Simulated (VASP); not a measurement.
# Ti4Ag4N3 (an interface model) in VASP: relaxation of the atoms with LDA

Aim: the relaxation of the atoms of Ti4Ag4N3 (an interface model) with LDA.

Program: VASP 6.6.1. These are calculated values, not measurements. Logs are shortened: lines on timing, memory, paths and dates and some standing lists are left out, and cuts for length are marked.

## 1. Starting point

The cell holds a interface, 11 atoms: a = 2.953 Å, b = 2.953 Å, c = 28.871 Å, α = 90.00°, β = 90.00°, γ = 120.00°.

The cell was built by a generator and needn't be a form met in nature.

## 2. Relaxation of the atoms, LDA

INCAR

```
SYSTEM = Ti4Ag4N3
PREC = Accurate
ENCUT = 520
EDIFF = 1E-6
ISMEAR = 1
SIGMA = 0.1
LREAL = .FALSE.
LASPH = .TRUE.
NELM = 120
ALGO = Normal
ISIF = 2
LWAVE = .FALSE.
LCHARG = .FALSE.
LDIPOL = .TRUE.
IDIPOL = 3
DIPOL = 0.5 0.5 0.458
IBRION = 2
NSW = 90
EDIFFG = -0.02
KPAR = 4
```

KPOINTS

```
Automatic mesh
0
G
  13 13 1
  0 0 0
```

POSCAR

```
Ti4Ag4N3
1.0
    2.9525243200      0.0000000000      0.0000000000
   -1.4762622100      2.5569611500      0.0000000000
    0.0000000000      0.0000000000     28.8711523200
Ti N Ag
4 3 4
Selective dynamics
Direct
    0.0000000000      0.0000000000      0.2078199000  F F F
    0.6666670000      0.3333330000      0.2913178400  T T T
    0.3333330000      0.6666670000      0.3748192200  T T T
    0.0000000000      0.0000000000      0.4583171600  T T T
    0.3333330000      0.6666670000      0.2495688700  T T T
    0.0000000000      0.0000000000      0.3330702500  T T T
    0.6666670000      0.3333330000      0.4165681900  T T T
    0.0000000000      0.0000000000      0.5622271100  T T T
    0.6666670000      0.3333330000      0.6388758300  T T T
    0.3333330000      0.6666670000      0.7155313800  T T T
    1.0000000000      0.0000000000      0.7921801000  T T T
```

Potentials or basis: VASP PAW LDA potentials, release 64 (Ti_sv, N, Ag).

Launch:

```console
> cat potpaw_LDA.64/Ti_sv/POTCAR potpaw_LDA.64/N/POTCAR potpaw_LDA.64/Ag/POTCAR > POTCAR
> mpirun -np 4 vasp_std > vasp.out
```

OUTCAR:

```text
SYSTEM = Ti4Ag4N3
   PREC = Accurate
   ENCUT = 520
   EDIFF = 1E-6
   ISMEAR = 1
   LREAL = .FALSE.
   LASPH = .TRUE.
   NELM = 120
   ISIF = 2
   IBRION = 2
   NSW = 90
   EDIFFG = -0.02

 ion  position               nearest neighbor table
   1  0.000  0.000  0.208-   5 2.09   5 2.09   5 2.09
   2  0.667  0.333  0.291-   5 2.09   5 2.09   5 2.09   6 2.09   6 2.09   6 2.09
   3  0.333  0.667  0.375-   7 2.09   6 2.09   7 2.09   6 2.09   6 2.09   7 2.09
   4  0.000  0.000  0.458-   7 2.09   7 2.09   7 2.09   8 3.00
   5  0.333  0.667  0.250-   2 2.09   1 2.09   2 2.09   1 2.09   1 2.09   2 2.09
   6  0.000  0.000  0.333-   3 2.09   3 2.09   3 2.09   2 2.09   2 2.09   2 2.09
   7  0.667  0.333  0.417-   3 2.09   4 2.09   3 2.09   4 2.09   4 2.09   3 2.09
   8  0.000  0.000  0.562-   9 2.79   9 2.79   9 2.79   4 3.00
   9  0.667  0.333  0.639-   8 2.79   8 2.79   8 2.79  10 2.79  10 2.79  10 2.79
  10  0.333  0.667  0.716-  11 2.79  11 2.79  11 2.79   9 2.79   9 2.79   9 2.79
  11  0.000  0.000  0.792-  10 2.79  10 2.79  10 2.79

  LATTYP: Found a hexagonal cell.
 ALAT       =     2.9525243200
 C/A-ratio  =     9.7784638468

  Lattice vectors:

 A1 = (   2.9525243200,   0.0000000000,   0.0000000000)
 A2 = (  -1.4762622100,   2.5569611500,   0.0000000000)
 A3 = (   0.0000000000,   0.0000000000,  28.8711523200)

Analysis of symmetry for initial positions (statically):
=====================================================================
 Subroutine PRICEL returns:
 Original cell was already a primitive cell.

 Routine SETGRP: Setting up the symmetry group for a
 hexagonal supercell.

 Subroutine GETGRP returns: Found  6 space group operations
 (whereof  6 operations were pure point group operations)
 out of a pool of 24 trial point group operations.

The static configuration has the point symmetry C_3v.

Analysis of symmetry for dynamics (positions and initial velocities):
=====================================================================
 Subroutine PRICEL returns:
 Original cell was already a primitive cell.

 Routine SETGRP: Setting up the symmetry group for a
 hexagonal supercell.

 Subroutine GETGRP returns: Found  6 space group operations
 (whereof  6 operations were pure point group operations)
 out of a pool of 24 trial point group operations.

The dynamic configuration has the point symmetry C_3v.

Analysis of constrained symmetry for selective dynamics:
=====================================================================
 Subroutine PRICEL returns:
 Original cell was already a primitive cell.

 Routine SETGRP: Setting up the symmetry group for a
 hexagonal supercell.

 Subroutine GETGRP returns: Found  6 space group operations
 (whereof  6 operations were pure point group operations)
 out of a pool of 24 trial point group operations.

The constrained configuration has the point symmetry C_3v.

 Subroutine INISYM returns: Found  6 space group operations
 (whereof  6 operations are pure point group operations),
 and found     1 'primitive' translations

----------------------------------------------------------------------------------------

                                     Primitive cell

  volume of cell :     217.9625

  direct lattice vectors                    reciprocal lattice vectors
     2.952524320  0.000000000  0.000000000     0.338693230  0.195544628  0.000000000
    -1.476262210  2.556961150  0.000000000     0.000000000  0.391089243  0.000000000
     0.000000000  0.000000000 28.871152320     0.000000000  0.000000000  0.034636650

  length of vectors
     2.952524320  2.952524417 28.871152320     0.391089256  0.391089243  0.034636650

  position of ions in fractional coordinates (direct lattice)
     0.000000000  0.000000000  0.207819900
     0.666667000  0.333333000  0.291317840
     0.333333000  0.666667000  0.374819220
     0.000000000  0.000000000  0.458317160
     0.333333000  0.666667000  0.249568870
     0.000000000  0.000000000  0.333070250
     0.666667000  0.333333000  0.416568190
     0.000000000  0.000000000  0.562227110
     0.666667000  0.333333000  0.638875830
     0.333333000  0.666667000  0.715531380
     0.000000000  0.000000000  0.792180100

  ion indices of the primitive-cell ions
   primitive index   ion index
                 1           1
[... 60 lines left out ...]
   k-points           NKPTS =     21   k-points in BZ     NKDIM =     21   number of bands    NBANDS=     64
   number of dos      NEDOS =    301   number of ions     NIONS =     11
   total plane-waves  NPLWV = 124416
   dimension x,y,z NGX =    24 NGY =   24 NGZ =  216
   dimension x,y,z NGXF=    48 NGYF=   48 NGZF=  432
   ions per type =               4   3   4
   NGX,Y,Z   is equivalent  to a cutoff of  13.51, 13.51, 12.44 a.u.
   NGXF,Y,Z  is equivalent  to a cutoff of  27.03, 27.03, 24.88 a.u.
 SYSTEM =  Ti4Ag4N3
   PREC   = accura    normal or accurate (medium, high low for compatibility)
   ISTART =      0    job   : 0-new  1-cont  2-samecut
   ICHARG =      2    charge: 1-file 2-atom 10-const
   ISPIN  =      1    spin polarized calculation?
   LNONCOLLINEAR =      F non collinear calculations
   LSORBIT =      F    spin-orbit coupling
   LASPH  =      T    aspherical Exc in radial PAW
   ENCUT  =  520.0 eV  38.22 Ry    6.18 a.u.   5.49  5.49 53.68*2*pi/ulx,y,z
   NELM   =    120;   NELMIN=  2; NELMDL= -5     # of ELM steps
   EDIFF  = 0.1E-05   stopping-criterion for ELM
   LREAL  =      F    real-space projection
   EDIFFG = -.2E-01   stopping-criterion for IOM
   NSW    =     90    number of steps for IOM
   IBRION =      2    ionic relax: 0-MD 1-quasi-New 2-CG
   NFREE  =      1    steps in history (QN), initial steepest desc. (CG)
   ISIF   =      2    stress and relaxation
   ISYM   =      2    0-nonsym 1-usesym 2-fastsym
   POTIM  = 0.5000    time-step for ionic-motion
   TEBEG  =    0.0;   TEEND  =   0.0 temperature during run
   PSTRESS=    0.0 pullay stress
   NELECT =     107.0000    total number of electrons
   NUPDOWN=      -1.0000    fix difference up-down
   EMIN   =  10.00;   EMAX   =-10.00  energy-range for DOS
   EFERMI =   0.00;   METHOD = LEGACY
   ISMEAR =     1;   SIGMA  =   0.10  broadening in eV -4-tet -1-fermi 0-gaus
   EFERMI_NEDOS =   21; number of points for ismear=-14 and -15
   IALGO  =     38    algorithm
   IMIX   =      4    mixing-type and parameters
     AMIX     =   0.40;   BMIX     =  1.00
     AMIX_MAG =   1.60;   BMIX_MAG =  1.00
  volume/ion in A,a.u.               =      19.81       133.72
  Fermi-wavevector in a.u.,A,eV,Ry     =   1.291444  2.440475 22.692165  1.667827
  Thomas-Fermi vector in A             =   2.423213
   LORBIT       =      0    0 simple, 1 ext, 2 COOP (PROOUT), +10 PAW based schemes
   GGA     = CA    functional components
   LHFCALC =     F    Hartree Fock is set to
   AEXX    =    0.0000 exact exchange contribution
   IVDW    =     0    specifies the selected vdW correction
   LEPSILON=     F    determine dielectric tensor
   LRPA    =     F    only Hartree local field effects (RPA)
 conjugate gradient relaxation of ions
 non-spin polarized calculation
 Methfessel and Paxton  Order N= 1 SIGMA  =   0.10
  energy-cutoff  :      520.00
  volume of cell :      217.96
 maximum number of plane-waves:      5971
 NGX is ok and might be reduce to    24
   NGX = 11   NGY = 11   NGZ =107

--------------------------------------- Ionic step        1  -------------------------------------------

 number of electron     107.0000003 magnetization

 Free energy of the ion-electron system (eV)
  ---------------------------------------------------
  ext. energy  EPLUGINS =         0.00000000
  ---------------------------------------------------
  free energy    TOTEN  =       -86.45960595 eV

  energy without entropy =      -86.46176820  energy(sigma->0) =      -86.46032670

------------------------ aborting loop because EDIFF is reached ----------------------------------------

  FORCE on cell =-STRESS in cart. coord.  units (eV):
  Direction    XX          YY          ZZ          XY          YZ          ZX
  --------------------------------------------------------------------------------------
  -------------------------------------------------------------------------------------
  Total       -7.2869041     -7.2869046     -6.2647988      0.0000001      0.0000000      0.0000000
  in kB      -53.5638648    -53.5638683    -46.0506726      0.0000010      0.0000000      0.0000000
  external PRESSURE =     -51.0594686 kB  Pullay stress =       0.0000000 kB
[... 116 lines left out ...]
  FREE ENERGIE OF THE ION-ELECTRON SYSTEM (eV)
  ---------------------------------------------------
  free  energy   TOTEN  =       -86.6110741812 eV

  energy  without entropy=      -86.6108143176  energy(sigma->0) =      -86.61098756

 vacuum level on the upper side and lower side of the slab       (xc-potential included)        -0.403         0.101

 dipolmoment           0.000000      0.000000      0.004450 electrons x Angstroem

[... ionic steps 4 to 24 ...]

--------------------------------------- Ionic step       25  -------------------------------------------

 number of electron     107.0000012 magnetization

------------------------ aborting loop because EDIFF is reached ----------------------------------------
[... 85 lines left out ...]
--------------------------------------- Ionic step       27  -------------------------------------------

 number of electron     107.0000012 magnetization

 dipolmoment           0.000000      0.000000     -0.009289 electrons x Angstroem

 Free energy of the ion-electron system (eV)
  ---------------------------------------------------
  ext. energy  EPLUGINS =         0.00000000
  ---------------------------------------------------
  free energy    TOTEN  =       -86.84690859 eV

  energy without entropy =      -86.84463980  energy(sigma->0) =      -86.84615233

 E-fermi :   4.5422     XC(G=0):  -8.9773

 val. band max:        4.5320129221   @ k =   0.2308   0.1538   0.0000
 cond. band min:       4.5635697183   @ k =   0.0000   0.0000   0.0000
 fundamental gap:      0.0315567963
 Fermi energy:         4.5421747798

 k-point     1 :       0.0000    0.0000    0.0000
  band No.  band energies     occupation
      1     -52.2809      2.00000
      2     -52.2195      2.00000
      3     -51.8556      2.00000
      4     -51.8172      2.00000
      5     -29.3079      2.00000
      6     -29.0352      2.00000
[... 1396 lines left out ...]
     63       7.4217      0.00000
     64       7.4976      0.00000

------------------------ aborting loop because EDIFF is reached ----------------------------------------

 vacuum level on the upper side and lower side of the slab       (xc-potential included)        -0.462        -0.117

  FORCE on cell =-STRESS in cart. coord.  units (eV):
  Direction    XX          YY          ZZ          XY          YZ          ZX
  --------------------------------------------------------------------------------------
  -------------------------------------------------------------------------------------
  Total       -5.7249623     -5.7249626     -0.3604119      0.0000001      0.0000000      0.0000000
  in kB      -42.0824949    -42.0824977     -2.6492805      0.0000008      0.0000000      0.0000000
  external PRESSURE =     -28.9380910 kB  Pullay stress =       0.0000000 kB
[... 26 lines left out ...]
  FREE ENERGIE OF THE ION-ELECTRON SYSTEM (eV)
  ---------------------------------------------------
  free  energy   TOTEN  =       -86.8469085921 eV

  energy  without entropy=      -86.8446398047  energy(sigma->0) =      -86.84615233

 reached required accuracy - stopping structural energy minimisation

 vacuum level on the upper side and lower side of the slab         8.832         9.182
```

Wall time 35 min (4 MPI ranks of AMD EPYC 9R14 (Zen 4), shared host); peak memory 0.43 GiB.

What came out:

```yaml
Free_energy: -86.8469 eV
Energy_gained_by_relaxing: 35.2 meV/atom
Ionic_steps: 27
Band_gap_on_the_k_mesh: none (metal or under the smearing width)
```

The path:
```
step  energy change (eV)  largest force (eV/Å)  pressure (GPa)
   1              0.0000                1.5217           -5.11
   2             -0.1472                0.9248           -4.97
   3             -0.1515                0.7949           -4.90
   4             -0.1934                0.5761           -5.19
   5             -0.2076                0.3832           -5.42
   6             -0.2309                0.3363           -5.71
   7             -0.2385                0.4002           -5.93
   8             -0.2581                0.4786           -5.87
   9             -0.2671                0.6524           -5.76
  10             -0.2775                0.7528           -5.74
  11             -0.2775                0.7551           -5.73
  12             -0.2897                0.6921           -5.57
  13             -0.3002                0.5620           -5.21
  14             -0.3070                0.5357           -5.13
  15             -0.3245                0.4598           -4.89
  16             -0.3472                0.3065           -4.36
  17             -0.3380                0.5498           -3.18
  18             -0.3526                0.3473           -3.95
  19             -0.3686                0.2222           -3.74
  20             -0.3760                0.3379           -3.43
  21             -0.3853                0.1052           -2.99
  22             -0.3853                0.1038           -3.00
  23             -0.3870                0.0428           -2.90
  24             -0.3870                0.0439           -2.88
  25             -0.3872                0.0259           -2.89
  26             -0.3872                0.0254           -2.89
  27             -0.3873                0.0164           -2.89
```

Final structure:
```yaml
crystal:
  lattice:
    - [2.95252, 0.00000, 0.00000]
    - [-1.47626, 2.55696, 0.00000]
    - [0.00000, 0.00000, 28.87115]
  atoms:
    - { symbol: Ti, position: [0.00000, 0.00000, 0.20782] }
    - { symbol: Ti, position: [0.66667, 0.33333, 0.28732] }
    - { symbol: Ti, position: [0.33333, 0.66667, 0.37273] }
    - { symbol: Ti, position: [0.00000, 0.00000, 0.45245] }
    - { symbol: N, position: [0.33333, 0.66667, 0.24558] }
    - { symbol: N, position: [0.00000, 0.00000, 0.33013] }
    - { symbol: N, position: [0.66667, 0.33333, 0.41465] }
    - { symbol: Ag, position: [0.00000, 0.00000, 0.54307] }
    - { symbol: Ag, position: [0.66667, 0.33333, 0.62121] }
    - { symbol: Ag, position: [0.33333, 0.66667, 0.69839] }
    - { symbol: Ag, position: [0.00000, 0.00000, 0.77509] }
```
